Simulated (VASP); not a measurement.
```yaml
crystal:
  lattice:
    - [0.00000, 2.69228, 2.69228]
    - [2.69228, 0.00000, 2.69228]
    - [2.69228, 2.69228, 0.00000]
  atoms:
    - { symbol: Si, position: [0.25000, 0.25000, 0.25000] }
    - { symbol: Si, position: [0.75000, 0.75000, 0.75000] }
    - { symbol: Ni, position: [0.00000, 0.00000, 0.00000] }
```

Computed with r2SCAN meta-GGA, VASP's PBE PAW potentials (set 64) (plane waves; VASP 6.6.1). Numerical set-up: 480 eV cut-off, 14×14×14 Γ-centred mesh, first-order Methfessel-Paxton smearing of 0.10 eV, potentials Si Ni.

Each row applies one change to this cell, which was relaxed at other settings and keeps the small stress of the first row; at a fixed cut-off the stress holds a Pulay part, so it need not integrate to ΔE exactly. Stress is in GPa, positive when the cell is compressed.

```
change                      ΔE (meV/atom)     σxx     σyy     σzz  largest shear component, with its sign (GPa)  largest force (eV/Å)
--------------------------  -------------  ------  ------  ------  --------------------------------------------  --------------------
none                                  0.0    0.03    0.03    0.03                                          0.00                 0.000
isotropic strain of +0.5 %            1.3   -2.24   -2.24   -2.24                                          0.00                 0.000
isotropic strain of -0.5 %            1.5    2.46    2.46    2.46                                          0.00                 0.000
isotropic strain of +1.0 %            5.4   -4.41   -4.41   -4.41                                          0.00                 0.000
isotropic strain of -1.0 %            6.1    5.16    5.16    5.16                                          0.00                 0.000
isotropic strain of +1.5 %           12.2   -6.41   -6.41   -6.41                                          0.00                 0.000
isotropic strain of -1.5 %              …       …       …       …                                             …                     …
isotropic strain of +2.0 %           21.4   -8.25   -8.25   -8.25                                          0.00                 0.000
isotropic strain of -2.0 %           25.3   11.20   11.20   11.20                                          0.00                 0.000
isotropic strain of +2.5 %           33.0  -10.02  -10.02  -10.02                                          0.00                 0.000
isotropic strain of -2.5 %           40.4   14.65   14.65   14.65                                          0.00                 0.000
isotropic strain of +3.0 %           46.8  -11.61  -11.61  -11.61                                          0.00                 0.000
isotropic strain of -3.0 %              …       …       …       …                                             …                     …
```

Q: Some entries are withheld; supply them.

A: 
- isotropic strain of -3.0 %, ΔE (meV/atom): 59.4
- isotropic strain of -3.0 %, σxx: 18.43
- isotropic strain of -3.0 %, σyy: 18.43
- isotropic strain of -3.0 %, σzz: 18.43
- isotropic strain of -3.0 %, largest shear component, with its sign (GPa): 0.00
- isotropic strain of -3.0 %, largest force (eV/Å): 0.000
- isotropic strain of -1.5 %, ΔE (meV/atom): 14.0
- isotropic strain of -1.5 %, σxx: 8.08
- isotropic strain of -1.5 %, σyy: 8.08
- isotropic strain of -1.5 %, σzz: 8.08
- isotropic strain of -1.5 %, largest shear component, with its sign (GPa): 0.00
- isotropic strain of -1.5 %, largest force (eV/Å): 0.000

Failed runs are left out, and for metals the shear rows, which the mesh's noise covers.

The compound is NiSi2 in the fluorite structure. The run is not spin-polarised, so no magnetic state was tried.
